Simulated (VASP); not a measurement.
Computed with PBE GGA, VASP's PBE PAW potentials (set 64) (plane waves; VASP).

Input for VASP

File POSCAR:
```
NbN
1
    0.0000000000     2.1673256294     2.1673256294
    2.1673256294    -0.0000000000     2.1673256294
    2.1673256294     2.1673256294    -0.0000000000
Nb N
1 1
Direct
  0.0000000000   0.0000000000   0.0000000000
  0.5000000000   0.5000000000   0.5000000000
```

**KPOINTS**
```
Automatic mesh
0
Gamma
14 14 14
0 0 0
```

### INCAR
```
# general
SYSTEM  = NbN
PREC    = Accurate
ENCUT   = 620
LREAL   = .False.   # projection in real space or not
LASPH   = .True.

# electronic loop
EDIFF   = 1E-6   # SCF stop (eV)
NELM    = 100   # most electronic steps
ALGO    = Normal   # blocked Davidson
LMAXMIX = 4   # l cut-off of mixed one-centre charges

# smearing
ISMEAR  = 1   # Methfessel-Paxton
SIGMA   = 0.1   # width (eV)

# functional
GGA     = PE

# ions
IBRION  = 2   # conjugate gradients
NSW     = 40   # most ionic steps
ISIF    = 3   # ions, shape and volume
EDIFFG  = -0.02
PSTRESS = 300

# output
LWAVE   = .False.
LCHARG  = .False.
```

POTCAR, in this order: Nb_sv N (PBE.64 set). Program: vasp_std.

What VASP printed:

OSZICAR:
```
       N       E                     dE             d eps       ncg     rms          rms(c)
DAV:   1     0.198820818641E+03    0.19882E+03   -0.11701E+04  2720   0.169E+03
DAV:   2    -0.109296150490E+02   -0.20975E+03   -0.20243E+03  3059   0.550E+02
DAV:   3    -0.232022287947E+02   -0.12273E+02   -0.11681E+02  3851   0.114E+02
DAV:   4    -0.238769311694E+02   -0.67470E+00   -0.66334E+00  4083   0.267E+01
DAV:   5    -0.239117077777E+02   -0.34777E-01   -0.34762E-01  4030   0.415E+00    0.134E+01
DAV:   6    -0.205818554545E+02    0.33299E+01   -0.15217E+01  4433   0.402E+01    0.461E+00
DAV:   7    -0.204738314115E+02    0.10802E+00   -0.71925E-01  3781   0.101E+01    0.293E+00
DAV:   8    -0.204664061606E+02    0.74253E-02   -0.16789E-01  3653   0.455E+00    0.888E-01
DAV:   9    -0.204622140896E+02    0.41921E-02   -0.38868E-02  3930   0.209E+00    0.466E-01
DAV:  10    -0.204623377080E+02   -0.12362E-03   -0.22047E-03  3609   0.652E-01    0.170E-01
DAV:  11    -0.204622356230E+02    0.10209E-03   -0.69843E-04  3482   0.275E-01    0.345E-02
DAV:  12    -0.204622358037E+02   -0.18065E-06   -0.34488E-05  3933   0.840E-02    0.873E-03
DAV:  13    -0.204622360063E+02   -0.20263E-06   -0.11052E-06  2357   0.159E-02
   1 F= -.16649707E+02 E0= -.16649467E+02  d E =-.166497E+02
       N       E                     dE             d eps       ncg     rms          rms(c)
DAV:   1    -0.210878948660E+02   -0.62566E+00   -0.39145E+01  2750   0.950E+01    0.989E+00
DAV:   2    -0.201493758828E+02    0.93852E+00   -0.23633E+00  3336   0.250E+01    0.332E+00
DAV:   3    -0.199573702513E+02    0.19201E+00   -0.12451E+00  4355   0.120E+01    0.180E+00
DAV:   4    -0.199794851658E+02   -0.22115E-01   -0.43518E-02  3592   0.266E+00    0.826E-01
DAV:   5    -0.199957544348E+02   -0.16269E-01   -0.43055E-02  4978   0.164E+00    0.477E-01
DAV:   6    -0.199988053584E+02   -0.30509E-02   -0.44249E-03  5073   0.578E-01    0.186E-01
DAV:   7    -0.199986095831E+02    0.19578E-03   -0.33170E-04  2979   0.243E-01    0.585E-02
DAV:   8    -0.199985754460E+02    0.34137E-04   -0.21150E-04  4294   0.113E-01    0.132E-02
DAV:   9    -0.199985772919E+02   -0.18459E-05   -0.40281E-06  3063   0.254E-02    0.116E-02
DAV:  10    -0.199985754893E+02    0.18026E-05   -0.16848E-06  1622   0.212E-02    0.159E-03
DAV:  11    -0.199985757041E+02   -0.21475E-06   -0.34396E-07  1412   0.977E-03
   2 F= -.16527859E+02 E0= -.16527630E+02  d E =0.121848E+00
       N       E                     dE             d eps       ncg     rms          rms(c)
DAV:   1    -0.209366162624E+02   -0.93804E+00   -0.21268E+01  2849   0.715E+01    0.616E+00
DAV:   2    -0.204935489239E+02    0.44307E+00   -0.16204E+00  3622   0.193E+01    0.258E+00
DAV:   3    -0.203700199695E+02    0.12353E+00   -0.58399E-01  4887   0.855E+00    0.889E-01
DAV:   4    -0.203790064043E+02   -0.89864E-02   -0.17720E-02  3534   0.126E+00    0.543E-01
DAV:   5    -0.203864695312E+02   -0.74631E-02   -0.12464E-02  4853   0.641E-01    0.254E-01
DAV:   6    -0.203889175892E+02   -0.24481E-02   -0.30634E-03  4838   0.607E-01    0.123E-01
DAV:   7    -0.203890800800E+02   -0.16249E-03   -0.64803E-04  5098   0.204E-01    0.159E-02
DAV:   8    -0.203890768486E+02    0.32314E-05   -0.18776E-05  3416   0.442E-02    0.672E-03
DAV:   9    -0.203890825086E+02   -0.56601E-05   -0.28839E-06  3238   0.209E-02    0.404E-03
DAV:  10    -0.203890821155E+02    0.39317E-06   -0.11558E-06  2198   0.103E-02
   3 F= -.16665192E+02 E0= -.16664953E+02  d E =-.154855E-01
```

OUTCAR:
```
------------------------ aborting loop because EDIFF is reached ----------------------------------------
  FORCE on cell =-STRESS in cart. coord.  units (eV):
  Direction    XX          YY          ZZ          XY          YZ          ZX
  --------------------------------------------------------------------------------------
  Total        3.6885848      3.6885848      3.6885848     -0.0000000      0.0000000     -0.0000000
  in kB      297.1558038    297.1558038    297.1558038     -0.0000000      0.0000000     -0.0000000
  external PRESSURE =      -2.8441962 kB  Pullay stress =     300.0000000 kB
  volume of cell :       19.89
      direct lattice vectors                 reciprocal lattice vectors
     0.000000000  2.150397345  2.150397345    -0.232515168  0.232515168  0.232515168
     2.150397345  0.000000000  2.150397345     0.232515168 -0.232515168  0.232515168
     2.150397345  2.150397345 -0.000000000     0.232515168  0.232515168 -0.232515168
  FREE ENERGIE OF THE ION-ELECTRON SYSTEM (eV)
  ---------------------------------------------------
  free  energy   TOTEN  =       -20.3890821155 eV

  energy  without entropy=      -20.3883626354  energy(sigma->0) =      -20.38884229
  enthalpy is  TOTEN    =       -16.6651923762 eV   P V=        3.7238897393

 reached required accuracy - stopping structural energy minimisation
```
(Selected blocks of OUTCAR.)

**CONTCAR**
```
NbN
   1.00000000000000
     0.0000000000000000    2.1503973449453735    2.1503973449453735
     2.1503973449453735    0.0000000000000000    2.1503973449453735
     2.1503973449453735    2.1503973449453735   -0.0000000000000000
  Nb              N
     1     1
Direct
     0.0000000000000000    0.0000000000000000    0.0000000000000000
     0.5000000000000000    0.5000000000000000    0.5000000000000000
```

### OUTCAR
```
 val. band max:       15.0047695803   @ k =  -0.2857   0.3571   0.1429

 cond. band min:      15.0808097383   @ k =   0.2143   0.1429   0.0000


 Fermi energy:        15.0106171945

 k-point     1 :       0.0000    0.0000    0.0000
  band No.  band energies     occupation
      1     -41.3278      2.00000
      2     -16.9049      2.00000
      3     -16.9049      2.00000
      4     -16.9049      2.00000
      5      -2.9852      2.00000
      6      11.5240      2.00000
      7      11.5240      2.00000
      8      11.5240      2.00000
      9      12.8719      2.00000
     10      12.8719      2.00000
     11      12.8719      2.00000
     12      14.9176      2.03246
     13      14.9176      2.03246

 k-point     2 :       0.0714    0.0000    0.0000
  band No.  band energies     occupation
      1     -41.3190      2.00000
      2     -16.9777      2.00000
      3     -16.9105      2.00000
      4     -16.9105      2.00000
      5      -2.8569      2.00000
      6      10.8972      2.00000
      7      11.0269      2.00000
      8      11.0269      2.00000
      9      13.0764      2.00000
     10      13.0764      2.00000
     11      13.2184      2.00000
     12      15.4807     -0.00000
     13      15.4807     -0.00000

 k-point     3 :       0.1429    0.0000    0.0000
  band No.  band energies     occupation
      1     -41.2942      2.00000
      2     -17.1771      2.00000
      3     -16.9261      2.00000
      4     -16.9261      2.00000
      5      -2.4955      2.00000
      6       9.7392      2.00000
      7      10.1218      2.00000
      8      10.1218      2.00000
      9      13.5199      2.00000
     10      13.5199      2.00000
     11      13.7025      2.00000
     12      16.7322     -0.00000
     13      16.7322     -0.00000

 k-point     4 :       0.2143    0.0000    0.0000
  band No.  band energies     occupation
      1     -41.2582      2.00000
      2     -17.4539      2.00000
      3     -16.9486      2.00000
...
```

Energy and stress use the plane-wave basis of the starting cell.

The compound is NbN in the rock salt structure, the cubic δ form, which competes with hexagonal ones. This run relaxes it under an external pressure of 30 GPa. Symmetry was kept, so distortions that lower it aren't found. VASP warned that the highest band is occupied, so more bands are needed.
